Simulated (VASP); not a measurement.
Method: PBEsol GGA, VASP's PBE PAW potentials (set 64) (plane waves; VASP).

A VASP calculation is set up with these files.

INCAR:
```
! general
SYSTEM = Na
PREC   = Accurate
ENCUT  = 400   ! plane-wave cut-off (eV)
LREAL  = .False.   ! projection in real space or not
LASPH  = .True.
ICHARG = 11

! electronic loop
EDIFF  = 1E-7
NELM   = 100   ! most electronic steps
ALGO   = Normal   ! blocked Davidson

! smearing
ISMEAR = 0
SIGMA  = 0.05   ! width (eV)

! functional
GGA    = PS   ! PBEsol

! output
LWAVE  = .False.
LCHARG = .False.
LORBIT = 11
```

**KPOINTS**
```
k-points along high-symmetry lines
15
Line-mode
Reciprocal
  0.000000   0.000000   0.000000 ! GAMMA
  0.500000   0.000000   0.500000 ! X

  0.500000   0.000000   0.500000 ! X
  0.625000   0.250000   0.625000 ! U

  0.375000   0.375000   0.750000 ! K
  0.000000   0.000000   0.000000 ! GAMMA

  0.000000   0.000000   0.000000 ! GAMMA
  0.500000   0.500000   0.500000 ! L

  0.500000   0.500000   0.500000 ! L
  0.500000   0.250000   0.750000 ! W

  0.500000   0.250000   0.750000 ! W
  0.500000   0.000000   0.500000 ! X
```

**POSCAR**
```
Na
2.6054510
  0.0000000000   1.0000000947   1.0000000947
  1.0000000947   0.0000000000   1.0000000947
  1.0000000947   1.0000000947   0.0000000000
Na
1
direct
  0.0000000000   0.0000000000   0.0000000000
```

POTCAR, in this order: Na_pv (PBE.64 set). Program: vasp_std. Read from the step before: CHGCAR.

Output of the run:

OUTCAR:
```
 ion  position               nearest neighbor table
   1  0.000  0.000  0.000-
  LATTYP: Found a face centered cubic cell.
 ALAT       =     5.2109024936
 Subroutine PRICEL returns:
 Original cell was already a primitive cell.
 Subroutine GETGRP returns: Found 48 space group operations
The static configuration has the point symmetry O_h .
The dynamic configuration has the point symmetry O_h .
 Subroutine INISYM returns: Found 48 space group operations
   k-points           NKPTS =     90   k-points in BZ     NKDIM =     90   number of bands    NBANDS=      7
   number of dos      NEDOS =    301   number of ions     NIONS =      1
   total plane-waves  NPLWV =  13824
   dimension x,y,z NGX =    24 NGY =   24 NGZ =   24
   dimension x,y,z NGXF=    48 NGYF=   48 NGZF=   48
   ions per type =               1
   PREC   = accura    normal or accurate (medium, high low for compatibility)
   ISTART =      0    job   : 0-new  1-cont  2-samecut
   ICHARG =     11    charge: 1-file 2-atom 10-const
   ISPIN  =      1    spin polarized calculation?
   LNONCOLLINEAR =      F non collinear calculations
   LSORBIT =      F    spin-orbit coupling
   INIWAV =      1    electr: 0-lowe 1-rand  2-diag
   ENCUT  =  400.0 eV  29.40 Ry    5.42 a.u.   6.01  6.01  6.01*2*pi/ulx,y,z
   NELM   =    100;   NELMIN=  2; NELMDL= -5     # of ELM steps
   EDIFF  = 0.1E-06   stopping-criterion for ELM
   LREAL  =      F    real-space projection
   NLSPLINE    = F    spline interpolate recip. space projectors
   LMAXMIX     =    2 max onsite mixed and CHGCAR
   VOSKOWN=      0    Vosko Wilk Nusair interpolation
   EDIFFG = 0.1E-05   stopping-criterion for IOM
   NSW    =      0    number of steps for IOM
   NBLOCK =      1;   KBLOCK =      1    inner block; outer block
   IBRION =     -1    ionic relax: 0-MD 1-quasi-New 2-CG
   NFREE  =      0    steps in history (QN), initial steepest desc. (CG)
   ISIF   =      2    stress and relaxation
   ISYM   =      2    0-nonsym 1-usesym 2-fastsym
   TEIN   =    0.0    initial temperature
   TEBEG  =    0.0;   TEEND  =   0.0 temperature during run
   SMASS  =  -3.00    Nose mass-parameter (am)
...
```

OSZICAR:
```
       N       E                     dE             d eps       ncg     rms          rms(c)
DAV:   1     0.165016689834E+02    0.16502E+02   -0.36135E+03  1288   0.688E+02
DAV:   2    -0.139273922002E+01   -0.17894E+02   -0.17894E+02  1295   0.129E+02
DAV:   3    -0.174737112339E+01   -0.35463E+00   -0.35463E+00  1820   0.256E+01
DAV:   4    -0.174946200278E+01   -0.20909E-02   -0.20909E-02  1631   0.153E+00
DAV:   5    -0.174948073388E+01   -0.18731E-04   -0.18731E-04  1722   0.116E-01
DAV:   6    -0.174948124267E+01   -0.50878E-06   -0.50872E-06  1687   0.143E-02
DAV:   7    -0.174948125855E+01   -0.15883E-07   -0.15838E-07  1680   0.237E-03
   1 F= -.17494813E+01 E0= -.17493998E+01  d E =-.162818E-03
```

File OUTCAR:
```
 val. band max:        1.1960329515   @ k =   0.5000   0.4286   0.5714

 cond. band min:       1.3121698780   @ k =   0.5000   0.4107   0.5893



 k-point     1 :       0.0000    0.0000    0.0000
  band No.  band energies     occupation
      1     -24.3017      2.00000
      2     -24.3017      2.00000
      3     -24.3017      2.00000
      4      -2.9381      2.00000
      5      11.8211      0.00000
      6      11.8211      0.00000
      7      11.8211      0.00000

 k-point     2 :       0.0357    0.0000    0.0357
  band No.  band energies     occupation
      1     -24.3020      2.00000
      2     -24.3017      2.00000
      3     -24.3017      2.00000
      4      -2.9088      2.00000
      5      11.4429      0.00000
      6      11.5976      0.00000
      7      11.5976      0.00000

 k-point     3 :       0.0714    0.0000    0.0714
  band No.  band energies     occupation
      1     -24.3036      2.00000
      2     -24.3023      2.00000
      3     -24.3023      2.00000
      4      -2.8210      2.00000
      5      10.8209      0.00000
      6      11.1403      0.00000
      7      11.1404      0.00000

 k-point     4 :       0.1071    0.0000    0.1071
  band No.  band energies     occupation
      1     -24.3062      2.00000
      2     -24.3033      2.00000
      3     -24.3033      2.00000
      4      -2.6750      2.00000
      5      10.2038      0.00000
      6      10.6432      0.00000
      7      10.6432      0.00000

 k-point     5 :       0.1429    0.0000    0.1429
  band No.  band energies     occupation
      1     -24.3093      2.00000
      2     -24.3045      2.00000
      3     -24.3045      2.00000
      4      -2.4714      2.00000
      5       9.6277      0.00000
      6      10.1644      0.00000
      7      10.1644      0.00000

 k-point     6 :       0.1786    0.0000    0.1786
  band No.  band energies     occupation
      1     -24.3133      2.00000
      2     -24.3061      2.00000
...
```

The density is held fixed in this step, so its total energy and stress have no physical meaning. This is a metal: the printed band maximum and minimum are only the highest filled and lowest empty levels at the k-points sampled, not the edges of a gap. The Fermi level behind these occupations comes from points along lines alone, so take it from the run on a full mesh instead.

The structure was generated: Na was put into the fcc type (Fm-3m), which need not be its known phase. It was relaxed first, which changed the volume by -7 %.
